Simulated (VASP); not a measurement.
# NaCrF3 (Pm-3m) in VASP: notebook, part 2 of 2

VASP 6.6.1. The steps go on from the part before.

### 3 Relaxation of cell and atoms, PBE

This run uses another cell than the first one, of 15.00 Å³/atom.

File INCAR:

```
PREC = Accurate
ENCUT = 600
EDIFF = 1E-6
ISMEAR = -1
SIGMA = 0.02
LREAL = False
LASPH = True
NELM = 60
ALGO = Normal
ISIF = 3
LWAVE = False
LCHARG = False
GGA = PE
IBRION = 2
NSW = 100
EDIFFG = -0.01
```

File KPOINTS:

```
regular mesh
0
Gamma
  6 6 6
```

File POSCAR:

```
NaCrF3
1.0
    4.2174000000      0.0000000000      0.0000000000
    0.0000000000      4.2174000000      0.0000000000
    0.0000000000      0.0000000000      4.2174000000
Na Cr F
1 1 3
Direct
    0.0000000000      0.0000000000      0.0000000000
    0.5000000000      0.5000000000      0.5000000000
    0.5000000000      0.5000000000      0.0000000000
    0.5000000000      0.0000000000      0.5000000000
    0.0000000000      0.5000000000      0.5000000000
```

Potentials or basis: VASP PAW PBE potentials, release 64 (Na_pv, Cr_pv, F).

Launch:

```
> cat potpaw_PBE.64/Na_pv/POTCAR potpaw_PBE.64/Cr_pv/POTCAR potpaw_PBE.64/F/POTCAR > POTCAR
> mpirun -np 1 vasp_std > vasp.out
```

OUTCAR:

```text
PREC = Accurate
   ENCUT = 600
   EDIFF = 1E-6
   ISMEAR = -1
   LREAL = False
   LASPH = True
   NELM = 60
   ISIF = 3
   GGA = PE
   IBRION = 2
   NSW = 100
   EDIFFG = -0.01

 ion  position               nearest neighbor table
   1  0.000  0.000  0.000-
   2  0.500  0.500  0.500-   3 2.11   4 2.11   5 2.11   3 2.11   4 2.11   5 2.11
   3  0.500  0.500  0.000-   2 2.11   2 2.11
   4  0.500  0.000  0.500-   2 2.11   2 2.11
   5  0.000  0.500  0.500-   2 2.11   2 2.11

  LATTYP: Found a simple cubic cell.
 ALAT       =     4.2174000000

  Lattice vectors:

 A1 = (   4.2174000000,   0.0000000000,   0.0000000000)
 A2 = (   0.0000000000,   4.2174000000,   0.0000000000)
 A3 = (   0.0000000000,   0.0000000000,   4.2174000000)
[... 183 lines left out ...]
  --------------------------------------------------------------------------------------
  -------------------------------------------------------------------------------------
  Total       -4.6218854     -4.6218854     -4.6218854     -0.0000000     -0.0000000     -0.0000000
  in kB      -98.7177778    -98.7177778    -98.7177778     -0.0000000     -0.0000000     -0.0000000
  external PRESSURE =     -98.7177778 kB  Pullay stress =       0.0000000 kB
[... 104 lines left out ...]
--------------------------------------- Ionic step        4  -------------------------------------------

 number of electron      39.9999990 magnetization

 Free energy of the ion-electron system (eV)
  ---------------------------------------------------
  ext. energy  EPLUGINS =         0.00000000
  ---------------------------------------------------
  free energy    TOTEN  =       -26.25727044 eV

  energy without entropy =      -26.24930083  energy(sigma->0) =      -26.25328563

 E-fermi :   5.2068     XC(G=0):  -9.6335

 val. band max:        5.1297722381   @ k =   0.5000   0.5000   0.0000
 cond. band min:       5.2142378895   @ k =   0.5000   0.1667   0.1667
 fundamental gap:      0.0844656514
 Fermi energy:         5.2067554153

 k-point     1 :       0.0000    0.0000    0.0000
  band No.  band energies     occupation
      1     -38.2586      2.00000
      2     -38.2586      2.00000
      3     -38.2585      2.00000
      4     -21.4009      2.00000
      5     -21.1962      2.00000
      6     -21.1962      2.00000
[... 561 lines left out ...]
  FREE ENERGIE OF THE ION-ELECTRON SYSTEM (eV)
  ---------------------------------------------------
  free  energy   TOTEN  =       -26.2572704408 eV

  energy  without entropy=      -26.2493008253  energy(sigma->0) =      -26.25328563

 reached required accuracy - stopping structural energy minimisation
```

CONTCAR:

```text
NaCrF3
   1.00000000000000
     3.9813969736485788    0.0000000000000000   -0.0000000000000000
    -0.0000000000000000    3.9813969736485788    0.0000000000000000
    -0.0000000000000000   -0.0000000000000000    3.9813969736485788
  Na              Cr              F
     1     1     3
Direct
     0.0000000000000000    0.0000000000000000    0.0000000000000000
     0.5000000000000000    0.5000000000000000    0.5000000000000000
     0.5000000000000000    0.5000000000000000    0.0000000000000000
     0.5000000000000000    0.0000000000000000    0.5000000000000000
     0.0000000000000000    0.5000000000000000    0.5000000000000000

  0.00000000E+00  0.00000000E+00  0.00000000E+00
  0.00000000E+00  0.00000000E+00  0.00000000E+00
  0.00000000E+00  0.00000000E+00  0.00000000E+00
  0.00000000E+00  0.00000000E+00  0.00000000E+00
  0.00000000E+00  0.00000000E+00  0.00000000E+00
```

It took 2.6 min on 1 thread of Intel Xeon 8259CL, shared host; peak memory 0.23 GiB.

What came out:

| Property | Result |
| --- | --- |
| Free energy | -26.2573 eV |
| Relaxed volume | 12.62 Å³/atom |
| Relaxed cell | a = 3.981 Å, b = 3.981 Å, c = 3.981 Å, α = 90.00°, β = 90.00°, γ = 90.00° |
| Space group after relaxing (to 0.1 Å) | Pm-3m (No. 221) |
| Energy gained by relaxing | 85.9 meV/atom |
| Ionic steps | 4 |
| Pressure after relaxing | 0.1 GPa |
| Band gap on the k mesh | zero (bands 20 and 21 overlap by 1.21 eV) |

Step by step:
```tsv
step	energy change (eV)	largest force (eV/Å)	pressure (GPa)	volume (Å³)
1	0.0000	0.0000	-9.87	75.01
2	-0.4096	0.0000	-2.75	65.42
3	-0.4293	0.0000	-0.20	63.33
4	-0.4294	0.0000	0.11	63.11
```

Final structure:
```yaml
crystal:
  lattice:
    - [3.98140, 0.00000, 0.00000]
    - [0.00000, 3.98140, 0.00000]
    - [0.00000, 0.00000, 3.98140]
  atoms:
    - { symbol: Na, position: [0.00000, 0.00000, 0.00000] }
    - { symbol: Cr, position: [0.50000, 0.50000, 0.50000] }
    - { symbol: F, position: [0.50000, 0.50000, 0.00000] }
    - { symbol: F, position: [0.50000, 0.00000, 0.50000] }
    - { symbol: F, position: [0.00000, 0.50000, 0.50000] }
```

Caveat: the volume moved by over 15 % at a fixed basis, so the end points are rough; the run has no spin polarisation; semilocal functionals often make such compounds metallic where correlation or magnetic order opens a gap, which also shifts bond lengths. With open d or f shells a metallic result of PBE can be an artefact of self-interaction; +U or a hybrid may open a gap.

The gap in the log of VASP goes by the Fermi energy; the results here count the filled bands.